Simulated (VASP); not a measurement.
Level of theory: PBEsol GGA, VASP's PBE PAW potentials (set 64) (plane waves; VASP).

Input for VASP

**INCAR**
```
ALGO  =  Normal
EDIFF  =  1E-6
EDIFFG  =  -0.02
ENCUT  =  400
GGA  =  PS
IBRION  =  2
ISIF  =  3
ISMEAR  =  0
LASPH  =  .True.
LCHARG  =  .False.
LMAXMIX  =  4
LREAL  =  .False.
LWAVE  =  .False.
NELM  =  100
NSW  =  60
PREC  =  Accurate
SIGMA  =  0.05
SYSTEM  =  Mg3Sb2
```

### POSCAR
```
Mg3Sb2
1
    2.2872148896    -3.9615725569    -0.0000000000
    2.2872148896     3.9615725569     0.0000000000
   -0.0000000000    -0.0000000000     7.1283596694
Mg Sb
3 2
Direct
  0.0000000000   1.0000000000   1.0000000000
  0.3333330000   0.6666670000   0.6338313292
  0.6666670000   0.3333330000   0.3661686708
  0.3333330000   0.6666670000   0.2244175049
  0.6666670000   0.3333330000   0.7755824951
```

**KPOINTS**
```
Regular mesh
0
Gamma
 5 5 3
```

POTCAR, in this order: Mg Sb (PBE.64 set). Program: vasp_std.

Q: What does the run give for the energy per atom (σ→0), volume per atom?

A: 
The energy per atom (σ→0) is -3.221 eV/atom and the volume per atom is 25.85 Å^3/atom.

### OSZICAR
```
...
   2 F= -.16103298E+02 E0= -.16102633E+02  d E =-.866649E-03
       N       E                     dE             d eps       ncg     rms          rms(c)
DAV:   1    -0.161036918304E+02   -0.39362E-03   -0.95293E-03   340   0.548E-01    0.485E-02
DAV:   2    -0.161035673986E+02    0.12443E-03   -0.48017E-04   316   0.143E-01    0.277E-02
DAV:   3    -0.161035063822E+02    0.61016E-04   -0.13636E-04   352   0.615E-02    0.569E-03
DAV:   4    -0.161035048432E+02    0.15390E-05   -0.13670E-05   300   0.224E-02    0.261E-03
DAV:   5    -0.161035047735E+02    0.69618E-07   -0.81767E-07   200   0.596E-03
   3 F= -.16103505E+02 E0= -.16102888E+02  d E =-.107334E-02
```

The compound is Mg3Sb2 in the a-la2o3 structure. This run relaxes it. Symmetry was kept, so distortions that lower it aren't found. The start is the result of an earlier pass.
